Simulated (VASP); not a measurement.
Computed with PBE GGA, VASP's PBE PAW potentials (set 64) (plane waves; VASP 6.6.1).

The input files of a VASP run:

### POSCAR
```
LiZn36O36
1
    4.9323206951    -8.5430314022     0.0000000000
    4.9323206951     8.5430314022     0.0000000000
    0.0000000000     0.0000000000    10.5847754187
Zn O Li
36 36 1
Direct
  0.2222220000   0.1111110000   0.2500000000
  0.1111110000   0.2222220000   0.0000000000
  0.2251520000   0.1150880000   0.7480440000
  0.1076480000   0.2211940000   0.4992570000
  0.2222220000   0.4444440000   0.2500000000
  0.1111110000   0.5555560000   0.0000000000
  0.2260270000   0.4436010000   0.7485920000
  0.1111110000   0.5555560000   0.5000000000
  0.2222220000   0.7777780000   0.2500000000
  0.1111110000   0.8888890000   0.0000000000
  0.2222220000   0.7777780000   0.7500000000
  0.1111110000   0.8888890000   0.5000000000
  0.5555560000   0.1111110000   0.2500000000
  0.4444440000   0.2222220000   0.0000000000
  0.5555560000   0.1111110000   0.7500000000
  0.4461120000   0.2185980000   0.4976930000
  0.5555560000   0.4444440000   0.2500000000
  0.4444440000   0.5555560000   0.0000000000
  0.5499300000   0.4401110000   0.7534730000
  0.4398020000   0.5552580000   0.4992950000
  0.5555560000   0.7777780000   0.2500000000
  0.4444440000   0.8888890000   0.0000000000
  0.5555560000   0.7777780000   0.7500000000
  0.4444440000   0.8888890000   0.5000000000
  0.8888890000   0.1111110000   0.2500000000
  0.7777780000   0.2222220000   0.0000000000
  0.8888890000   0.1111110000   0.7500000000
  0.7777780000   0.2222220000   0.5000000000
  0.8888890000   0.4444440000   0.2500000000
  0.7777780000   0.5555560000   0.0000000000
  0.8888890000   0.4444440000   0.7500000000
  0.7777780000   0.5555560000   0.5000000000
  0.8888890000   0.7777780000   0.2500000000
  0.7777780000   0.8888890000   0.0000000000
  0.8888890000   0.7777780000   0.7500000000
  0.7777780000   0.8888890000   0.5000000000
  0.2201960000   0.1095710000   0.4385070000
  0.1111110000   0.2222220000   0.1910000000
  0.2222220000   0.1111110000   0.9410000000
  0.1104540000   0.2162290000   0.6890080000
  0.2230370000   0.4445880000   0.4365480000
  0.1111110000   0.5555560000   0.1910000000
  0.2222220000   0.4444440000   0.9410000000
  0.1111110000   0.5555560000   0.6910000000
  0.2222220000   0.7777780000   0.4410000000
  0.1111110000   0.8888890000   0.1910000000
  0.2222220000   0.7777780000   0.9410000000
  0.1111110000   0.8888890000   0.6910000000
  0.5555560000   0.1111110000   0.4410000000
  0.4444440000   0.2222220000   0.1910000000
  0.5555560000   0.1111110000   0.9410000000
  0.4437570000   0.2168020000   0.6917010000
  0.5520270000   0.4441260000   0.4382520000
  0.4444440000   0.5555560000   0.1910000000
  0.5555560000   0.4444440000   0.9410000000
  0.4470010000   0.5578400000   0.6929260000
  0.5555560000   0.7777780000   0.4410000000
  0.4444440000   0.8888890000   0.1910000000
  0.5555560000   0.7777780000   0.9410000000
  0.4444440000   0.8888890000   0.6910000000
  0.8888890000   0.1111110000   0.4410000000
  0.7777780000   0.2222220000   0.1910000000
  0.8888890000   0.1111110000   0.9410000000
  0.7777780000   0.2222220000   0.6910000000
  0.8888890000   0.4444440000   0.4410000000
  0.7777780000   0.5555560000   0.1910000000
  0.8888890000   0.4444440000   0.9410000000
  0.7777780000   0.5555560000   0.6910000000
  0.8888890000   0.7777780000   0.4410000000
  0.7777780000   0.8888890000   0.1910000000
  0.8888890000   0.7777780000   0.9410000000
  0.7777780000   0.8888890000   0.6910000000
  0.3350620000   0.3360030000   0.5994460000
```

### INCAR
```
SYSTEM=LiZn36O36
PREC=Normal; ENCUT=400; LREAL=Auto
LASPH=.True.; ISYM=0; NELECT=647.0
EDIFF=1E-5; NELM=100; NELMIN=4
ALGO=Fast; LMAXMIX=4
ISMEAR=0; SIGMA=0.05
GGA=PE
ISPIN=2; MAGMOM=73*0.0137; NUPDOWN=1
IBRION=2; NSW=60; ISIF=2
EDIFFG=-0.03
LWAVE=.True.; LCHARG=.False.; LORBIT=10
```

KPOINTS:
```
Automatic mesh
0
G
 1 1 1
0 0 0
```

POTCAR, in this order: Zn O Li (PBE.64 set). Program: vasp_gam.

The run wrote:

### OSZICAR
```
...
RMM:   8    -0.325688453311E+03    0.74478E-06   -0.62525E-05  1292   0.133E-02
   6 F= -.32568845E+03 E0= -.32567400E+03  d E =-.688251E-01  mag=     1.0000
       N       E                     dE             d eps       ncg     rms          rms(c)
DAV:   1    -0.325687849815E+03    0.60424E-03   -0.51604E+00  1736   0.424E+00    0.350E-01
RMM:   2    -0.325694758160E+03   -0.69083E-02   -0.76417E-02  1560   0.589E-01    0.276E-01
RMM:   3    -0.325695181209E+03   -0.42305E-03   -0.96313E-03  1560   0.210E-01    0.142E-01
RMM:   4    -0.325695115054E+03    0.66155E-04   -0.11209E-03  1565   0.808E-02    0.110E-01
RMM:   5    -0.325695064992E+03    0.50062E-04   -0.35407E-04  1559   0.432E-02    0.399E-02
RMM:   6    -0.325695073928E+03   -0.89355E-05   -0.10260E-04  1427   0.182E-02    0.238E-02
RMM:   7    -0.325695070882E+03    0.30462E-05   -0.16735E-05   977   0.861E-03
   7 F= -.32569507E+03 E0= -.32568062E+03  d E =-.754427E-01  mag=     1.0000
       N       E                     dE             d eps       ncg     rms          rms(c)
DAV:   1    -0.325705092827E+03   -0.10019E-01   -0.94682E+00  1656   0.578E+00    0.458E-01
RMM:   2    -0.325716121945E+03   -0.11029E-01   -0.12115E-01  1560   0.761E-01    0.334E-01
RMM:   3    -0.325716802556E+03   -0.68061E-03   -0.15088E-02  1560   0.267E-01    0.175E-01
RMM:   4    -0.325716733931E+03    0.68625E-04   -0.18615E-03  1565   0.107E-01    0.112E-01
RMM:   5    -0.325716682765E+03    0.51165E-04   -0.49954E-04  1560   0.539E-02    0.457E-02
RMM:   6    -0.325716695998E+03   -0.13233E-04   -0.15288E-04  1511   0.228E-02    0.203E-02
RMM:   7    -0.325716693290E+03    0.27086E-05   -0.27653E-05  1035   0.107E-02
   8 F= -.32571669E+03 E0= -.32570225E+03  d E =-.216224E-01  mag=     1.0000
       N       E                     dE             d eps       ncg     rms          rms(c)
DAV:   1    -0.325714879506E+03    0.18165E-02   -0.64558E+00  1632   0.477E+00    0.378E-01
RMM:   2    -0.325722496659E+03   -0.76172E-02   -0.83467E-02  1560   0.631E-01    0.278E-01
RMM:   3    -0.325722957942E+03   -0.46128E-03   -0.10356E-02  1560   0.221E-01    0.147E-01
RMM:   4    -0.325722908783E+03    0.49158E-04   -0.12910E-03  1566   0.885E-02    0.932E-02
RMM:   5    -0.325722873641E+03    0.35142E-04   -0.34789E-04  1561   0.450E-02    0.386E-02
RMM:   6    -0.325722883032E+03   -0.93916E-05   -0.10652E-04  1455   0.189E-02    0.170E-02
RMM:   7    -0.325722881030E+03    0.20026E-05   -0.19347E-05   997   0.887E-03
   9 F= -.32572288E+03 E0= -.32570845E+03  d E =-.278101E-01  mag=     1.0000
       N       E                     dE             d eps       ncg     rms          rms(c)
DAV:   1    -0.325726561351E+03   -0.36783E-02   -0.63351E+00  1664   0.476E+00    0.343E-01
RMM:   2    -0.325733916091E+03   -0.73547E-02   -0.81415E-02  1560   0.615E-01    0.246E-01
RMM:   3    -0.325734334929E+03   -0.41884E-03   -0.10293E-02  1560   0.223E-01    0.134E-01
RMM:   4    -0.325734274925E+03    0.60004E-04   -0.12879E-03  1564   0.861E-02    0.974E-02
RMM:   5    -0.325734225805E+03    0.49120E-04   -0.37924E-04  1560   0.441E-02    0.312E-02
RMM:   6    -0.325734235308E+03   -0.95038E-05   -0.10534E-04  1449   0.188E-02    0.195E-02
RMM:   7    -0.325734233389E+03    0.19192E-05   -0.18268E-05   993   0.898E-03
  10 F= -.32573423E+03 E0= -.32571983E+03  d E =-.113524E-01  mag=     1.0000
       N       E                     dE             d eps       ncg     rms          rms(c)
DAV:   1    -0.325731794919E+03    0.24404E-02   -0.49298E+00  1664   0.420E+00    0.301E-01
RMM:   2    -0.325737560105E+03   -0.57652E-02   -0.63738E-02  1560   0.544E-01    0.216E-01
RMM:   3    -0.325737887738E+03   -0.32763E-03   -0.80570E-03  1560   0.197E-01    0.118E-01
RMM:   4    -0.325737841092E+03    0.46646E-04   -0.10085E-03  1564   0.761E-02    0.860E-02
RMM:   5    -0.325737802549E+03    0.38543E-04   -0.29702E-04  1560   0.391E-02    0.280E-02
RMM:   6    -0.325737810141E+03   -0.75928E-05   -0.83954E-05  1417   0.167E-02
  11 F= -.32573781E+03 E0= -.32572342E+03  d E =-.149291E-01  mag=     1.0000
       N       E                     dE             d eps       ncg     rms          rms(c)
DAV:   1    -0.325732993141E+03    0.48094E-02   -0.75793E+00  1640   0.525E+00    0.401E-01
RMM:   2    -0.325745315111E+03   -0.12322E-01   -0.13545E-01  1560   0.751E-01    0.227E-01
RMM:   3    -0.325745961301E+03   -0.64619E-03   -0.16687E-02  1560   0.282E-01    0.128E-01
RMM:   4    -0.325745912286E+03    0.49016E-04   -0.19197E-03  1564   0.103E-01    0.103E-01
RMM:   5    -0.325745819564E+03    0.92722E-04   -0.57604E-04  1560   0.525E-02    0.288E-02
RMM:   6    -0.325745833620E+03   -0.14056E-04   -0.15845E-04  1473   0.229E-02    0.237E-02
RMM:   7    -0.325745830761E+03    0.28584E-05   -0.31959E-05  1048   0.108E-02
  12 F= -.32574583E+03 E0= -.32573147E+03  d E =-.802062E-02  mag=     1.0000
       N       E                     dE             d eps       ncg     rms          rms(c)
DAV:   1    -0.325741936165E+03    0.38975E-02   -0.30038E+00  1672   0.331E+00    0.249E-01
RMM:   2    -0.325746867376E+03   -0.49312E-02   -0.54194E-02  1560   0.475E-01    0.144E-01
RMM:   3    -0.325747126687E+03   -0.25931E-03   -0.67299E-03  1560   0.178E-01    0.833E-02
RMM:   4    -0.325747103107E+03    0.23581E-04   -0.76960E-04  1566   0.647E-02    0.668E-02
RMM:   5    -0.325747062240E+03    0.40866E-04   -0.23876E-04  1531   0.336E-02    0.188E-02
RMM:   6    -0.325747068134E+03   -0.58937E-05   -0.65456E-05  1341   0.148E-02
  13 F= -.32574707E+03 E0= -.32573272E+03  d E =-.925799E-02  mag=     1.0000
       N       E                     dE             d eps       ncg     rms          rms(c)
DAV:   1    -0.325743345571E+03    0.37167E-02   -0.30120E+00  1584   0.332E+00    0.307E-01
RMM:   2    -0.325749433123E+03   -0.60876E-02   -0.65947E-02  1560   0.529E-01    0.194E-01
RMM:   3    -0.325749815390E+03   -0.38227E-03   -0.83757E-03  1560   0.197E-01    0.102E-01
RMM:   4    -0.325749792801E+03    0.22589E-04   -0.92911E-04  1574   0.712E-02    0.724E-02
RMM:   5    -0.325749755620E+03    0.37181E-04   -0.23506E-04  1542   0.369E-02    0.315E-02
RMM:   6    -0.325749761791E+03   -0.61708E-05   -0.79369E-05  1408   0.160E-02
  14 F= -.32574976E+03 E0= -.32573539E+03  d E =-.269366E-02  mag=     1.0000
       N       E                     dE             d eps       ncg     rms          rms(c)
DAV:   1    -0.325749248581E+03    0.50704E-03   -0.23607E-01  1744   0.929E-01    0.912E-02
RMM:   2    -0.325749743227E+03   -0.49465E-03   -0.53527E-03  1560   0.150E-01    0.584E-02
RMM:   3    -0.325749775157E+03   -0.31929E-04   -0.67889E-04  1546   0.561E-02    0.300E-02
RMM:   4    -0.325749774250E+03    0.90663E-06   -0.78487E-05  1430   0.204E-02
  15 F= -.32574977E+03 E0= -.32573540E+03  d E =-.270612E-02  mag=     1.0000
       N       E                     dE             d eps       ncg     rms          rms(c)
DAV:   1    -0.325749720025E+03    0.55131E-04   -0.37257E-02  1688   0.369E-01    0.316E-02
RMM:   2    -0.325749802671E+03   -0.82646E-04   -0.87984E-04  1557   0.607E-02    0.164E-02
RMM:   3    -0.325749808296E+03   -0.56248E-05   -0.10771E-04  1389   0.225E-02    0.951E-03
RMM:   4    -0.325749808118E+03    0.17842E-06   -0.11437E-05   898   0.824E-03
  16 F= -.32574981E+03 E0= -.32573543E+03  d E =-.273998E-02  mag=     1.0000
       N       E                     dE             d eps       ncg     rms          rms(c)
DAV:   1    -0.325749431147E+03    0.37715E-03   -0.10989E+00  1632   0.199E+00    0.145E-01
RMM:   2    -0.325750812690E+03   -0.13815E-02   -0.15466E-02  1560   0.262E-01    0.913E-02
RMM:   3    -0.325750887093E+03   -0.74404E-04   -0.19274E-03  1560   0.950E-02    0.523E-02
RMM:   4    -0.325750874673E+03    0.12421E-04   -0.22094E-04  1539   0.350E-02    0.368E-02
RMM:   5    -0.325750864766E+03    0.99068E-05   -0.67968E-05  1377   0.182E-02
  17 F= -.32575086E+03 E0= -.32573648E+03  d E =-.105665E-02  mag=     1.0000
```

**OUTCAR**
```
------------------------ aborting loop because EDIFF is reached ----------------------------------------
  FORCE on cell =-STRESS in cart. coord.  units (eV):
  Direction    XX          YY          ZZ          XY          YZ          ZX
  --------------------------------------------------------------------------------------
  Total      -33.7898317    -33.2416971    -35.9886054     -0.0158091     -0.0003452     -0.0158098
  in kB      -60.6906317    -59.7061157    -64.6398957     -0.0283951     -0.0006200     -0.0283964
  external PRESSURE =     -61.6788810 kB  Pullay stress =       0.0000000 kB
  volume of cell :      892.02
      direct lattice vectors                 reciprocal lattice vectors
     4.932320695 -8.543031402  0.000000000     0.101372159 -0.058527234  0.000000000
     4.932320695  8.543031402  0.000000000     0.101372159  0.058527234  0.000000000
     0.000000000  0.000000000 10.584775419     0.000000000  0.000000000  0.094475316
  FREE ENERGIE OF THE ION-ELECTRON SYSTEM (eV)
  ---------------------------------------------------
  free  energy   TOTEN  =      -325.7508647658 eV

  energy  without entropy=     -325.7221031480  energy(sigma->0) =     -325.73648396

 total charge

# of ion       s       p       d       tot
------------------------------------------
    1        0.437   0.451   9.884  10.771
    2        0.436   0.451   9.885  10.773
    3        0.449   0.455   9.883  10.787
    4        0.451   0.465   9.884  10.801
    5        0.437   0.451   9.884  10.771
    6        0.438   0.454   9.884  10.776
    7        0.449   0.455   9.883  10.787
    8        0.434   0.447   9.884  10.765
    9        0.437   0.453   9.884  10.773
   10        0.438   0.453   9.884  10.775
   11        0.438   0.456   9.887  10.781
   12        0.434   0.447   9.884  10.765
   13        0.439   0.457   9.885  10.781
   14        0.436   0.451   9.885  10.773
   15        0.429   0.432   9.880  10.741
   16        0.451   0.466   9.885  10.802
   17        0.437   0.451   9.884  10.771
   18        0.436   0.452   9.885  10.773
   19        0.449   0.455   9.883  10.787
   20        0.451   0.465   9.884  10.801
   21        0.439   0.457   9.885  10.781
   22        0.436   0.450   9.883  10.769
   23        0.429   0.432   9.880  10.741
   24        0.439   0.458   9.888  10.784
   25        0.439   0.457   9.885  10.781
   26        0.436   0.450   9.883  10.769
   27        0.429   0.432   9.880  10.741
   28        0.439   0.458   9.888  10.784
   29        0.437   0.453   9.883  10.773
   30        0.438   0.453   9.884  10.775
   31        0.438   0.456   9.887  10.782
   32        0.434   0.447   9.884  10.765
   33        0.437   0.453   9.883  10.773
   34        0.436   0.450   9.883  10.769
   35        0.438   0.456   9.887  10.782
   36        0.439   0.458   9.888  10.785
   37        1.572   3.446   0.000   5.017
   38        1.571   3.452   0.000   5.023
   39        1.571   3.456   0.000   5.027
   40        1.572   3.443   0.000   5.016
   41        1.572   3.446   0.000   5.018
   42        1.571   3.453   0.000   5.024
   43        1.571   3.456   0.000   5.027
   44        1.570   3.462   0.000   5.033
   45        1.571   3.453   0.000   5.024
   46        1.571   3.453   0.000   5.024
   47        1.571   3.452   0.000   5.023
   48        1.570   3.462   0.000   5.032
   49        1.571   3.466   0.000   5.036
   50        1.571   3.452   0.000   5.023
   51        1.571   3.450   0.000   5.021
   52        1.572   3.443   0.000   5.016
   53        1.572   3.446   0.000   5.018
   54        1.571   3.452   0.000   5.023
   55        1.571   3.456   0.000   5.027
   56        1.572   3.443   0.000   5.016
   57        1.571   3.465   0.000   5.036
   58        1.571   3.454   0.000   5.025
   59        1.571   3.450   0.000   5.021
   60        1.571   3.449   0.000   5.020
   61        1.571   3.465   0.000   5.036
   62        1.571   3.454   0.000   5.024
   63        1.571   3.450   0.000   5.021
   64        1.571   3.449   0.000   5.020
   65        1.571   3.453   0.000   5.024
   66        1.571   3.453   0.000   5.024
   67        1.571   3.452   0.000   5.023
   68        1.570   3.462   0.000   5.033
   69        1.571   3.453   0.000   5.024
   70        1.571   3.454   0.000   5.025
   71        1.571   3.452   0.000   5.023
   72        1.571   3.449   0.000   5.020
   73        0.123   0.274   0.000   0.397
--------------------------------------------------
tot         72.466 140.869 355.836 569.171

 magnetization (x)

# of ion       s       p       d       tot
------------------------------------------
    1       -0.001  -0.000   0.009   0.008
    2       -0.001  -0.000   0.008   0.006
    3       -0.001  -0.000   0.004   0.003
    4       -0.001  -0.000   0.005   0.005
    5       -0.001  -0.000   0.009   0.008
    6       -0.001  -0.000   0.009   0.008
    7       -0.001  -0.000   0.004   0.003
    8       -0.001  -0.000   0.007   0.006
...
```
(Selected blocks of OUTCAR.)

### CONTCAR
```
LiZn36O36
   1.00000000000000
     4.9323206950999996   -8.5430314022000005    0.0000000000000000
     4.9323206950999996    8.5430314022000005    0.0000000000000000
     0.0000000000000000    0.0000000000000000   10.5847754186999996
  Zn              O               Li
    36    36     1
Direct
     0.2220106457196014    0.1107414251841310    0.2511459834518058
     0.1104678120704065    0.2217242306443759    0.0031903184861692
     0.2158911394577281    0.0979828271928461    0.7590593494294119
     0.0983715977831983    0.2158358658745601    0.4900427642510971
     0.2218867151508027    0.4444738925449379    0.2511350701916096
     0.1100258721443574    0.5565045894515599    0.0036898188356613
     0.2157220475899644    0.4506725826467455    0.7590737740370093
     0.1105984401021125    0.5554365721596372    0.4998150090241534
     0.2232530258662837    0.7782712891126797    0.2508842374876298
     0.1099683838359531    0.8865216305826340    0.0037069527241683
     0.2223438861531464    0.7776232956494872    0.7510657558836978
     0.1107270495890657    0.8885586172004146    0.4997896689188649
     0.5571808845692275    0.1093931127034195    0.2459336442897819
     0.4447679254509838    0.2215787585569856    0.0033332739745772
     0.5537659309476496    0.1126303950635399    0.7483286759262519
     0.4507865043358451    0.2154884199058331    0.4900082654665358
     0.5554815175636866    0.4443448848631501    0.2511992121032256
     0.4446967018822827    0.5560988657651099    0.0033246098214069
     0.5683517988828355    0.4504836292849455    0.7592335917109493
     0.4504105539385335    0.5679923716078904    0.4900504059637144
     0.5570823830692881    0.7808358776116124    0.2460044196859024
     0.4445735428898425    0.8887722355294954    0.9965957080685960
     0.5535858846108918    0.7735939507441146    0.7482318775266805
     0.4434334359229163    0.8882217832729393    0.5013095747895711
     0.8857903936482531    0.1094675348179873    0.2459364592128507
     0.7778237058452844    0.2219959808110122    0.9965309720080092
     0.8927865493852842    0.1127767312562007    0.7482064161201071
     0.7781062083306906    0.2227882353139930    0.5013219107059963
     0.8882054819160812    0.4432873726534703    0.2508835619523819
     0.7797399205145784    0.5564444295146619    0.0037811341989281
     0.8887133665124631    0.4440653806185177    0.7510860881096471
     0.7773386558739033    0.5552720412208934    0.4999044588603567
     0.8882147536197010    0.7782565555661280    0.2508814985113098
     0.7776292628055306    0.8889563617937911    0.9965529577750165
     0.8887183604665678    0.7776005769934432    0.7512096861695599
     0.7780792585900266    0.8882529837450451    0.5014117101536082
     0.2235001384140593    0.1137040781886231    0.4425448867961725
     0.1106155223995110    0.2218745304509926    0.1926828765703050
     0.2218409434633697    0.1100991780310775    0.9444060219286440
     0.1210678159796135    0.2270620448915499    0.6857723361535927
     0.2232719916331611    0.4429978058784087    0.4424408877157217
     0.1108767707372900    0.5555510839466961    0.1925383056335403
     0.2217963043364631    0.4447142453944047    0.9444551536139644
     0.1096529761996680    0.5566693833257651    0.6893560303476080
     0.2224804302715935    0.7778751567403999    0.4402529407818307
     0.1109247267614503    0.8886819478454582    0.1925820021597007
     0.2212041885223162    0.7771145738725689    0.9402048398880024
     0.1096198578918974    0.8859336841392625    0.6893524343522458
     0.5586480043882683    0.1076711146595760    0.4360467758093680
     0.4445889285876194    0.2217705107064926    0.1927961643141322
     0.5546161637848531    0.1119373875315774    0.9376058164582692
     0.4396224777330138    0.2267509996303670    0.6857681889738648
     0.5522648875186600    0.4426375868745532    0.4425745844568347
     0.4445289993209353    0.5559306805456231    0.1927990062206835
     0.5561757515435296    0.4445728755987164    0.9445033160171701
     0.4393280566751002    0.5453386669273207    0.6857131384638665
     0.5587097592255604    0.7839976284913098    0.4361352986210442
     0.4435762882883812    0.8883631340913085    0.1863154519047362
     0.5544549253780152    0.7755007063864654    0.9375642201327368
     0.4445289412595910    0.8886243558038702    0.6902790187879215
     0.8824588154048492    0.1076285715209900    0.4361065858190046
     0.7781955078108427    0.2229169197578862    0.1862875616702712
     0.8910352922361792    0.1120701927376625    0.9374954526258902
     0.7777800634062551    0.2218735817363763    0.6902883812715155
     0.8882133384293814    0.4437445438115086    0.4402597445554312
     0.7775518681913038    0.5554489831221461    0.1926534945339811
     0.8893380177466661    0.4453693006797100    0.9402370539047412
     0.7803766376534186    0.5567112502201355    0.6894322987403153
     0.8883904027696579    0.7776563089256041    0.4402278315378042
     0.7780595823514519    0.8884504052230565    0.1862589535351996
     0.8892709004877444    0.7770955505722801    0.9403560831178827
     0.7776577252998231    0.8886975101270025    0.6903555164321332
     0.3334544008635350    0.3330292341550622    0.6242345303277068
```

At this cut-off the stress carries a Pulay error, which pulls relaxed volumes low. The cell is charged, with a uniform compensating background, so its total energy is uncorrected and its pressure, taken at fixed cell, is largely an artefact of the charge and not a sign that the crystal would shrink. The supercell is sampled at Γ alone, which is coarse: total energies, pressure and levels can be off, energies of defects by several tenths of an eV.

The cell is a supercell with a defect, built from ZnO (wurtzite): Li_i, charge +2. Lithium gives up only one electron: the second is missing from the top of the valence band, as a hole spread over the oxygens of the whole cell. So this is Li⁺ plus a delocalised hole, not a true +2 state of the defect.
